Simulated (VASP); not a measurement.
Given:

```yaml
crystal:
  lattice:
    - [4.37736, 0.00000, 0.00000]
    - [-2.18868, 3.79090, 0.00000]
    - [0.00000, 0.00000, 4.72110]
  atoms:
    - { symbol: Sr, position: [0.00000, 0.00000, 0.00000] }
    - { symbol: Ga, position: [0.33333, 0.66667, 0.46321] }
    - { symbol: Ga, position: [0.66667, 0.33333, 0.53679] }
    - { symbol: H, position: [0.33333, 0.66667, 0.10783] }
    - { symbol: H, position: [0.66667, 0.33333, 0.89217] }
```
Cell charge +0.5.

These are PBE GGA, VASP's PBE PAW potentials (set 64) (plane waves; VASP) values and carry that method's errors. Numerical set-up: NELECT = 37.5, 400 eV cut-off, 7×7×6 Γ-centred mesh, Gaussian smearing of 0.050 eV, potentials Sr_sv Ga_d H.

The cell is charged, with a uniform compensating background.

Question: Give the stress tensor in GPa (positive for a compressed cell).

Answer: 
```
-5.98   0.00   0.00
 0.00  -5.98   0.00
 0.00   0.00  -2.58
```
The pressure is its mean diagonal, -4.85 GPa.

The structure comes from a computed database's Ga2SrH2 entry (P-3m1); how it stands against other phases isn't given here. The cell was not relaxed at this level. The run is one of a series of settings (ISMEAR = 0, NELECT = 37.5, SIGMA = 0.05 against the base run), some of them coarse on purpose.
